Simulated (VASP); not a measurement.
VASP runs on Pt (fcc) share one base input (PBE GGA, plane waves, VASP's PBE PAW potentials (set 64)) and change the settings named in each case.

### KPOINTS
```
K-points
0
gamma
15 15 15
0 0 0
```

### POSCAR
```
Pt
1
    0.0000000000     1.9144230000     1.9595530000
    1.9443220000     0.0000000000     1.9595530000
    1.9443220000     1.9144230000     0.0000000000
Pt
1
Direct
  0.0000000000   0.0000000000   0.0000000000
```

**INCAR**
```
SYSTEM = Pt
PREC = Accurate; ENCUT = 400; LREAL = F
LASPH = T
EDIFF = 1E-6; NELM = 100; ALGO = Normal
LMAXMIX = 6
ISMEAR = 1; SIGMA = 0.1
GGA = PE
ISIF = 2
LWAVE = F; LCHARG = F
```

POTCAR, in this order: Pt (PBE.64 set). Program: vasp_std.

```tsv
change	E(σ→0) (eV/atom)	−TS (eV)
base run	-6.0347	0.0005
ISMEAR = 0, NELECT = 9.5, SIGMA = 0.05	-11.8317	-0.0023
ISMEAR = 0, NELECT = 9.9, SIGMA = 0.05	[?]	[?]
ISMEAR = 0, NELECT = 9.98, SIGMA = 0.05	-6.2731	-0.0018
ISMEAR = 0, NELECT = 10.02, SIGMA = 0.05	-5.7958	-0.0017
ISMEAR = 0, NELECT = 10.1, SIGMA = 0.05	[?]	[?]
ISMEAR = 0, NELECT = 10.5, SIGMA = 0.05	0.1029	-0.0013
```

Complete the blanks.

- ISMEAR = 0, NELECT = 10.1, SIGMA = 0.05, E(σ→0) (eV/atom): -4.8339
- ISMEAR = 0, NELECT = 10.1, SIGMA = 0.05, −TS (eV): -0.0020
- ISMEAR = 0, NELECT = 9.9, SIGMA = 0.05, E(σ→0) (eV/atom): -7.2205
- ISMEAR = 0, NELECT = 9.9, SIGMA = 0.05, −TS (eV): -0.0022

The neutral cell has 10 valence electrons. Charged cells carry a uniform compensating background, and their total energies depend on the arbitrary zero of the average potential: the lower energy with fewer electrons doesn't mean that the charged crystal is more stable. Unless said otherwise, spin-orbit coupling is left out, though it shifts the bands of the heavy elements here.

Left out are runs that ran out of time, are held back, or changed the cell or the kind of run, fixed moments of cells without a moment, rows past the twelfth, gaps on odd meshes, pressures of charged cells and columns that move by less than the noise.

The compound is Pt in the fcc structure. The cell was not relaxed at this level, it is distorted from the ideal structure.
